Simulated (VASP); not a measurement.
Given:

```yaml
crystal:
  lattice:
    - [4.77390, 0.00000, 0.00000]
    - [0.00000, 4.77390, 0.00000]
    - [0.00000, 0.00000, 4.77390]
  atoms:
    - { symbol: Ca, position: [0.50000, 0.50000, 0.00000] }
    - { symbol: Ca, position: [0.00000, 0.50000, 0.50000] }
    - { symbol: Ca, position: [0.50000, 0.00000, 0.50000] }
    - { symbol: As, position: [0.00000, 0.00000, 0.00000] }
    - { symbol: N, position: [0.50000, 0.50000, 0.50000] }
```

Method: PBE GGA, VASP's PBE PAW potentials (set 64) (plane waves; VASP). Settings: 500 eV cut-off, Gaussian smearing of 0.050 eV, potentials Ca_sv As N.

Problem. Give the energies of bands 15 to 23 at the high-symmetry points, in eV from the valence-band maximum.

Solution. 
```tsv
band	Γ	X	M	R
15	-1.29	-2.94	-3.09	-2.67
16	-1.29	-2.08	-3.09	-2.67
17	-1.29	-1.20	-1.49	-2.67
18	0.00	-1.20	-1.49	-1.80
19	0.00	-1.02	-1.34	-1.80
20	0.00	-1.02	-1.28	-1.80
21	0.72	1.81	2.66	2.38
22	0.72	2.22	3.05	2.38
23	1.10	2.31	3.05	2.38
```

The gap is direct, 0.72 eV, from the valence maximum at Γ to the conduction minimum at Γ.

The structure comes from a computed database's Ca3AsN entry (Pm-3m); how it stands against other phases isn't given here. It was relaxed first.
